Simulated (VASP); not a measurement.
A 63-atom supercell of SiC (zinc blende) holds O on the C site with a neighbouring Si vacancy in charge state -1. Its atoms are relaxed twice with PBE, and HSE06 energies are then taken at these fixed positions, with the total moment held at 1 and at 3 μB. Method: HSE06 screened hybrid, VASP's PBE PAW potentials (set 64) (plane waves; VASP). Settings: PREC = Normal, LREAL = Auto, ISYM = 0, NELECT = 255.0, EDIFF = 1E-5, 400 eV cut-off, 1×1×1 Γ-centred mesh, Gaussian smearing of 0.050 eV, potentials Si C O.

The cell is charged, with a uniform compensating background. The supercell is sampled at Γ alone, which is coarse: total energies, pressure and levels can be off, energies of defects by several tenths of an eV.

### Question
Which spin state lies lower, and by how much?

### Answer
The state with 3 μB lies lower, by 0.01 eV. That is within the error of the method, so the order isn't settled. The highest filled level lies at about 8.7 eV in both states, spin-down at 1 μB and spin-up at 3 μB: they differ mainly in the spin of this one electron, which hardly changes the energy. The electron seems to sit in a spread-out level like those of the host's conduction band, not in a dangling bond of the vacancy, so the near-tie says little about a negative charge bound at the defect.

The cell is a supercell with a defect, built from SiC (zinc blende). The atoms' positions come from PBE, not from HSE06.
